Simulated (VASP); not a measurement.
OSZICAR of a VASP run on Tm (hcp):

OSZICAR:
```
       N       E                     dE             d eps       ncg     rms          rms(c)
DAV:   1     0.933757547426E+02    0.93376E+02   -0.86299E+03  1976   0.135E+03
DAV:   2     0.228530550518E+02   -0.70523E+02   -0.69431E+02  1981   0.405E+02
DAV:   3     0.184885539799E+02   -0.43645E+01   -0.40293E+01  3152   0.618E+01
DAV:   4     0.183371379658E+02   -0.15142E+00   -0.14556E+00  3050   0.977E+00
DAV:   5     0.183344102328E+02   -0.27277E-02   -0.27271E-02  2832   0.111E+00    0.293E+01
DAV:   6     0.208571882952E+02    0.25228E+01   -0.43164E+00  2909   0.261E+01    0.132E+01
DAV:   7     0.220614811509E+02    0.12043E+01   -0.87960E-01  2986   0.117E+01    0.188E+00
DAV:   8     0.224901019090E+02    0.42862E+00   -0.86533E-01  1976   0.105E+01    0.340E+00
DAV:   9     0.218512071777E+02   -0.63889E+00   -0.56356E-01  2005   0.863E+00    0.433E+00
DAV:  10     0.218748741845E+02    0.23667E-01   -0.84662E-02  2016   0.351E+00    0.131E+00
DAV:  11     0.218758738936E+02    0.99971E-03   -0.17007E-02  2211   0.122E+00    0.888E-01
DAV:  12     0.218761198741E+02    0.24598E-03   -0.55539E-04  2689   0.325E-01    0.703E-01
DAV:  13     0.218738636600E+02   -0.22562E-02   -0.32071E-03  2036   0.622E-01    0.118E-01
DAV:  14     0.218734519800E+02   -0.41168E-03   -0.29607E-04  2386   0.177E-01    0.100E-01
DAV:  15     0.218732029207E+02   -0.24906E-03   -0.89688E-04  2031   0.267E-01    0.483E-02
DAV:  16     0.218732775693E+02    0.74649E-04   -0.93563E-04  2006   0.278E-01    0.898E-02
DAV:  17     0.218730946692E+02   -0.18290E-03   -0.42898E-04  2006   0.153E-01    0.229E-02
DAV:  18     0.218731043632E+02    0.96940E-05   -0.26892E-05  2671   0.598E-02    0.132E-02
DAV:  19     0.218731055639E+02    0.12007E-05   -0.12289E-05  2146   0.406E-02    0.446E-03
DAV:  20     0.218731079932E+02    0.24293E-05   -0.24378E-06  2261   0.163E-02    0.493E-03
DAV:  21     0.218731025483E+02   -0.54449E-05   -0.72591E-07  2241   0.110E-02    0.271E-03
DAV:  22     0.218731032062E+02    0.65782E-06   -0.68900E-07  2096   0.840E-03    0.887E-04
DAV:  23     0.218731024358E+02   -0.77030E-06   -0.18972E-07  2136   0.619E-03    0.826E-04
DAV:  24     0.218731030069E+02    0.57110E-06   -0.12747E-07  2086   0.418E-03    0.245E-04
DAV:  25     0.218731028142E+02   -0.19274E-06   -0.81408E-09  1133   0.127E-03    0.266E-04
DAV:  26     0.218731029161E+02    0.10193E-06   -0.36680E-09  1123   0.107E-03    0.119E-04
DAV:  27     0.218731031521E+02    0.23593E-06   -0.75418E-09  1113   0.117E-03    0.471E-05
DAV:  28     0.218731030961E+02   -0.55945E-07   -0.94378E-10  1093   0.681E-04
   1 F= 0.21873103E+02 E0= 0.21873772E+02  d E =0.218731E+02
       N       E                     dE             d eps       ncg     rms          rms(c)
DAV:   1     0.218727674305E+02   -0.33572E-03   -0.14272E-02  2036   0.960E-01    0.944E-02
DAV:   2     0.218729240423E+02    0.15661E-03   -0.47494E-04  2986   0.286E-01    0.514E-02
DAV:   3     0.218729538991E+02    0.29857E-04   -0.12038E-04  2144   0.940E-02    0.295E-02
DAV:   4     0.218729651566E+02    0.11258E-04   -0.30769E-05  2380   0.592E-02    0.869E-03
DAV:   5     0.218729522634E+02   -0.12893E-04   -0.27211E-05  1996   0.567E-02    0.677E-03
DAV:   6     0.218729530720E+02    0.80856E-06   -0.11681E-06  2514   0.129E-02    0.225E-03
DAV:   7     0.218729530462E+02   -0.25798E-07   -0.52000E-07  2021   0.761E-03
   2 F= 0.21872953E+02 E0= 0.21873584E+02  d E =-.150050E-03
       N       E                     dE             d eps       ncg     rms          rms(c)
DAV:   1     0.218728893606E+02   -0.63711E-04   -0.32222E-03  2036   0.456E-01    0.446E-02
DAV:   2     0.218729244269E+02    0.35066E-04   -0.10671E-04  3014   0.136E-01    0.244E-02
DAV:   3     0.218729306743E+02    0.62473E-05   -0.28248E-05  2134   0.456E-02    0.141E-02
DAV:   4     0.218729331587E+02    0.24844E-05   -0.77806E-06  2300   0.299E-02    0.366E-03
DAV:   5     0.218729302635E+02   -0.28952E-05   -0.69772E-06  1991   0.280E-02    0.353E-03
DAV:   6     0.218729306129E+02    0.34936E-06   -0.29093E-07  2386   0.626E-03    0.126E-03
DAV:   7     0.218729306942E+02    0.81313E-07   -0.10542E-07  1624   0.361E-03
   3 F= 0.21872931E+02 E0= 0.21873544E+02  d E =-.172402E-03
```

**Question.** Which electronic solver shows in the log?

**Answer.** It is blocked Davidson (ALGO = Normal, or the opening steps of other solvers). The INCAR had ALGO = Normal.

**Question.** Can the final energy be trusted as converged?

**Answer.** The run converged. It stopped with EDIFF = 1E-7, NELM = 100, NSW = 30 and EDIFFG = -0.01 after 3 ionic steps (MS2 meta-GGA, plane waves, VASP's PBE PAW potentials (set 64)). The 4f electrons are frozen in the core of the lanthanide potential, so 4f levels and their magnetism are missing. The positive total energy doesn't mean that the metal is unbound, since VASP counts it from the reference atoms of the PBE potential.

The crystal is elemental Tm, a metal, in the hcp structure. This cell is one point of a volume scan, at 1.06 of the reference volume. Symmetry was kept, so distortions that lower it aren't found.
